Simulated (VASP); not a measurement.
# CrAuS2 (P1) in VASP: single point with r2SCAN

Aim: the single point of CrAuS2 with r2SCAN.

Program: VASP 6.6.1. These are calculated values, not measurements. Logs are shortened: lines on timing, memory, paths and dates and some standing lists are left out, and cuts for length are marked.

### 1 The crystal as given

The typed cell holds 4 atoms: a = 3.507 Å, b = 3.518 Å, c = 7.447 Å, α = 75.99°, β = 90.66°, γ = 59.25°.

The cell was built by a generator and needn't be a form met in nature.

### 2 Single point, r2SCAN

Input file POSCAR:

```
CrAuS2
1.0
    1.7303910000      3.0498370000     -0.0284620000
   -1.7421580000      3.0566310000      0.0134770000
   -1.8243980000      1.0033630000      7.1503700000
Au Cr S
1 1 2
Direct
    0.9027590000      0.3005040000      0.4890910000
    0.4020250000      0.3934030000      0.0125800000
    0.9326430000      0.0573580000      0.8386410000
    0.5827260000      0.6215260000      0.1801070000
```

Input file INCAR.step1:

```
SYSTEM = CrAuS2
PREC     = Accurate       ! precision mode
ENCUT    = 520            ! plane-wave cutoff, eV
ISMEAR   = -1             ! smearing method
SIGMA    = 0.073          ! smearing width, eV
LREAL    = .False.        ! projectors in reciprocal space
LASPH    = .True.         ! aspherical terms in the spheres
NELM     = 100            ! most SCF steps
NBANDS   = 26             ! bands
GGA      = PE             ! functional
ALGO     = Normal         ! electronic algorithm
EDIFF    = 1E-4           ! SCF threshold, eV
LWAVE    = .True.         ! write WAVECAR
LCHARG   = .False.        ! write CHGCAR
```

Input file INCAR.step2:

```
SYSTEM = CrAuS2
PREC     = Accurate       ! precision mode
ENCUT    = 520            ! plane-wave cutoff, eV
EDIFF    = 1E-6           ! SCF threshold, eV
ISMEAR   = -1             ! smearing method
SIGMA    = 0.073          ! smearing width, eV
LREAL    = .False.        ! projectors in reciprocal space
LASPH    = .True.         ! aspherical terms in the spheres
NELM     = 100            ! most SCF steps
ALGO     = Normal         ! electronic algorithm
ISIF     = 2              ! what is computed and relaxed
LWAVE    = .False.        ! write WAVECAR
LCHARG   = .True.         ! write CHGCAR
METAGGA  = R2SCAN         ! meta-GGA
LMIXTAU  = .True.       
LELF     = .True.         ! ELF
LVHAR    = .True.       
NBANDS   = 26             ! bands
ISTART   = 1
```

Input file KPOINTS:

```
Automatic mesh
0
Gamma
  6 6 3
  0 0.5 0.5
```

Potentials or basis: VASP PAW PBE potentials, release 64 (Au, Cr_pv, S).

Run with:

```
> cat potpaw_PBE.64/Au/POTCAR potpaw_PBE.64/Cr_pv/POTCAR potpaw_PBE.64/S/POTCAR > POTCAR
> cp INCAR.step1 INCAR
> mpirun -np 1 vasp_std > vasp.out
> cp INCAR.step2 INCAR
> mpirun -np 1 vasp_std > vasp.out
```

OUTCAR:

```text
SYSTEM = CrAuS2
   PREC = Accurate
   ENCUT = 520
   EDIFF = 1E-6
   ISMEAR = -1
   LREAL = .False.
   LASPH = .True.
   NELM = 100
   ISIF = 2
   METAGGA = R2SCAN
   ISTART = 1

 ion  position               nearest neighbor table
   1  0.903  0.301  0.489-   4 2.28   3 2.52
   2  0.402  0.393  0.013-   4 1.89   3 2.10   3 2.26   4 2.43   3 2.91   4 2.94
   3  0.933  0.057  0.839-   2 2.10   2 2.26   1 2.52   2 2.91
   4  0.583  0.622  0.180-   2 1.89   1 2.28   2 2.43   2 2.94

  LATTYP: Found a triclinic cell.
 ALAT       =     3.4728088913
 B/A-ratio  =     1.0130932640
 C/A-ratio  =     2.3807884553
 COS(alpha) =     0.0011838526
 COS(beta)  =     0.4399133407
 COS(gamma) =     0.4968821531

  Lattice vectors:

 A1 = (   3.4725490000,  -0.0067940000,  -0.0419390000)
 A2 = (   1.7421580000,  -3.0566310000,  -0.0134770000)
 A3 = (   3.5547890000,   2.0464740000,  -7.1788320000)

Analysis of symmetry for initial positions (statically):
=====================================================================
 Subroutine PRICEL returns:
 Original cell was already a primitive cell.

 Routine SETGRP: Setting up the symmetry group for a
 triclinic supercell.

 Subroutine GETGRP returns: Found  1 space group operations
 (whereof  1 operations were pure point group operations)
 out of a pool of  2 trial point group operations.

The static configuration has the point symmetry C_1 .

Analysis of symmetry for dynamics (positions and initial velocities):
=====================================================================
 Subroutine PRICEL returns:
 Original cell was already a primitive cell.

 Routine SETGRP: Setting up the symmetry group for a
 triclinic supercell.

 Subroutine GETGRP returns: Found  1 space group operations
 (whereof  1 operations were pure point group operations)
 out of a pool of  2 trial point group operations.

The dynamic configuration has the point symmetry C_1 .

 Subroutine INISYM returns: Found  1 space group operations
 (whereof  1 operations are pure point group operations),
 and found     1 'primitive' translations

----------------------------------------------------------------------------------------

[... 92 lines left out ...]
   LSORBIT =      F    spin-orbit coupling
   LASPH  =      T    aspherical Exc in radial PAW
   ENCUT  =  520.0 eV  38.22 Ry    6.18 a.u.   6.52  6.54 13.85*2*pi/ulx,y,z
   NELM   =    100;   NELMIN=  2; NELMDL=  0     # of ELM steps
   EDIFF  = 0.1E-05   stopping-criterion for ELM
   LREAL  =      F    real-space projection
   EDIFFG = 0.1E-04   stopping-criterion for IOM
   NSW    =      0    number of steps for IOM
   IBRION =     -1    ionic relax: 0-MD 1-quasi-New 2-CG
   NFREE  =      0    steps in history (QN), initial steepest desc. (CG)
   ISIF   =      2    stress and relaxation
   ISYM   =      2    0-nonsym 1-usesym 2-fastsym
   POTIM  = 0.5000    time-step for ionic-motion
   TEBEG  =    0.0;   TEEND  =   0.0 temperature during run
   PSTRESS=    0.0 pullay stress
   NELECT =      35.0000    total number of electrons
   NUPDOWN=      -1.0000    fix difference up-down
   EMIN   =  10.00;   EMAX   =-10.00  energy-range for DOS
   EFERMI =   0.00;   METHOD = LEGACY
   ISMEAR =    -1;   SIGMA  =   0.07  broadening in eV -4-tet -1-fermi 0-gaus
   EFERMI_NEDOS =   21; number of points for ismear=-14 and -15
   IALGO  =     38    algorithm
   IMIX   =      4    mixing-type and parameters
     AMIX     =   0.40;   BMIX     =  1.00
     AMIX_MAG =   1.60;   BMIX_MAG =  1.00
  volume/ion in A,a.u.               =      18.90       127.55
  Fermi-wavevector in a.u.,A,eV,Ry     =   1.266433  2.393211 21.821739  1.603853
  Thomas-Fermi vector in A             =   2.399634
   LORBIT       =      0    0 simple, 1 ext, 2 COOP (PROOUT), +10 PAW based schemes
   METAGGA = R2SCAN    functional components
   LHFCALC =     F    Hartree Fock is set to
   AEXX    =    0.0000 exact exchange contribution
   IVDW    =     0    specifies the selected vdW correction
   LEPSILON=     F    determine dielectric tensor
   LRPA    =     F    only Hartree local field effects (RPA)
 non-spin polarized calculation
  energy-cutoff  :      520.00
  volume of cell :       75.60
 maximum number of plane-waves:      2059
 NGX is ok and might be reduce to    28
   NGX = 13   NGY = 13   NGZ = 27

 number of electron      35.0000006 magnetization

 Free energy of the ion-electron system (eV)
  ---------------------------------------------------
  ext. energy  EPLUGINS =         0.00000000
  ---------------------------------------------------
  free energy    TOTEN  =       -80.91806310 eV

  energy without entropy =      -80.85259608  energy(sigma->0) =      -80.88532959

 E-fermi :   6.0750     XC(G=0): -11.1246

 val. band max:        6.0498388991   @ k =  -0.3333   0.0833   0.1667
 cond. band min:       6.0794815295   @ k =  -0.3333   0.4167   0.1667
 fundamental gap:      0.0296426304
 Fermi energy:         6.0750170095

 k-point     1 :       0.0000    0.0833    0.1667
  band No.  band energies     occupation
      1     -39.0706      2.00000
      2     -38.7887      2.00000
      3     -38.5369      2.00000
      4      -9.6981      2.00000
      5      -7.9588      2.00000
      6      -1.7426      2.00000
[... 685 lines left out ...]
     25      12.8226      0.00000
     26      13.7592      0.00000

 [... further k-points ...]

------------------------ aborting loop because EDIFF is reached ----------------------------------------

  FORCE on cell =-STRESS in cart. coord.  units (eV):
  Direction    XX          YY          ZZ          XY          YZ          ZX
  --------------------------------------------------------------------------------------
  -------------------------------------------------------------------------------------
  Total       -0.3742746      4.8479304      4.6311375     -1.5875567      4.7366697      1.4816459
  in kB       -7.9314960    102.7356278     98.1414304    -33.6429413    100.3778308     31.3985157
  external PRESSURE =      64.3151874 kB  Pullay stress =       0.0000000 kB

 VOLUME and BASIS-vectors are now :
 -----------------------------------------------------------------------------
  energy-cutoff  :      520.00
  volume of cell :       75.60
      direct lattice vectors                 reciprocal lattice vectors
     1.730391000  3.049837000 -0.028462000     0.288906205  0.164441766  0.050638655
    -1.742158000  3.056631000  0.013477000    -0.288820236  0.162967284 -0.096559815
    -1.824398000  1.003363000  7.150370000     0.001694357  0.000347399  0.140236465

 POSITION                                       TOTAL-FORCE (eV/Angst)
 -----------------------------------------------------------------------------------
      0.14630      4.16253      3.47554        -0.408868     -0.390016      1.158811
     -0.01266      2.44122      0.08381         2.322053     -5.498178     -2.471999
     -0.01610      3.86119      5.97082        -1.306555      1.033831     -1.809847
     -0.40304      3.85771      1.27962        -0.606630      4.854363      3.123034
 -----------------------------------------------------------------------------------
    total drift:                                0.000933     -0.004423      0.001576

  FREE ENERGIE OF THE ION-ELECTRON SYSTEM (eV)
  ---------------------------------------------------
  free  energy   TOTEN  =       -80.9180631000 eV

  energy  without entropy=      -80.8525960837  energy(sigma->0) =      -80.88532959
```

OUTCAR.step1:

```text
SYSTEM = CrAuS2
   PREC = Accurate
   ENCUT = 520
   ISMEAR = -1
   LREAL = .False.
   LASPH = .True.
[... 930 lines left out ...]
     -0.01266      2.44122      0.08381         2.245408     -5.432330     -2.380869
     -0.01610      3.86119      5.97082        -1.229382      1.008945     -1.755888
     -0.40304      3.85771      1.27962        -0.688269      4.760853      2.952508
 -----------------------------------------------------------------------------------
    total drift:                               -0.000313      0.004767      0.000588

  FREE ENERGIE OF THE ION-ELECTRON SYSTEM (eV)
  ---------------------------------------------------
  free  energy   TOTEN  =       -20.2482490598 eV

  energy  without entropy=      -20.1737535532  energy(sigma->0) =      -20.21100131
```

OSZICAR.step1:

```text
N       E                     dE             d eps       ncg     rms          rms(c)
DAV:   1     0.276933991868E+03    0.27693E+03   -0.17869E+04  2888   0.129E+03
DAV:   2    -0.584625149851E+01   -0.28278E+03   -0.27009E+03  2956   0.331E+02
DAV:   3    -0.226780216203E+02   -0.16832E+02   -0.16496E+02  3546   0.848E+01
DAV:   4    -0.229771762084E+02   -0.29915E+00   -0.29871E+00  3348   0.116E+01
DAV:   5    -0.229851968152E+02   -0.80206E-02   -0.80195E-02  4106   0.186E+00    0.214E+01
DAV:   6    -0.246980738791E+02   -0.17129E+01   -0.31331E+01  3052   0.490E+01    0.234E+01
DAV:   7    -0.210501195897E+02    0.36480E+01   -0.32395E+01  3396   0.707E+01    0.130E+01
DAV:   8    -0.204155868964E+02    0.63453E+00   -0.25454E+00  3246   0.107E+01    0.544E+00
DAV:   9    -0.202460781652E+02    0.16951E+00   -0.67658E-01  3230   0.679E+00    0.931E-01
DAV:  10    -0.202481093400E+02   -0.20312E-02   -0.35312E-02  3486   0.151E+00    0.478E-01
DAV:  11    -0.202482545087E+02   -0.14517E-03   -0.24831E-03  3728   0.347E-01    0.176E-01
DAV:  12    -0.202482490598E+02    0.54488E-05   -0.35740E-04  3074   0.166E-01
   1 F= -.20248249E+02 E0= -.20211001E+02  d E =-.744955E-01
```

Run time: 3.2 min. Hardware: 1 thread of Intel Xeon 6975P-C (Granite Rapids), shared host; peak memory 0.28 GiB.

What came out:

* Free energy: -80.9181 eV
* Pressure: 6.4 GPa
* Largest force: 6.460 eV/Å
* Band gap on the k mesh: none (metal or under the smearing width)

Forces on the atoms (eV/Å):
```
Au  -0.409 -0.390  1.159
Cr   2.322 -5.498 -2.472
S   -1.307  1.034 -1.810
S   -0.607  4.854  3.123
```

Caveat: the k mesh is coarse (spacing up to 0.36 Å⁻¹), so the values aren't converged; the PAW data sets were made with another functional, which shifts forces and pressure a little; the run has no spin polarisation. Spin polarisation is off, so any magnetic state and its effect on volume and gap are missing.
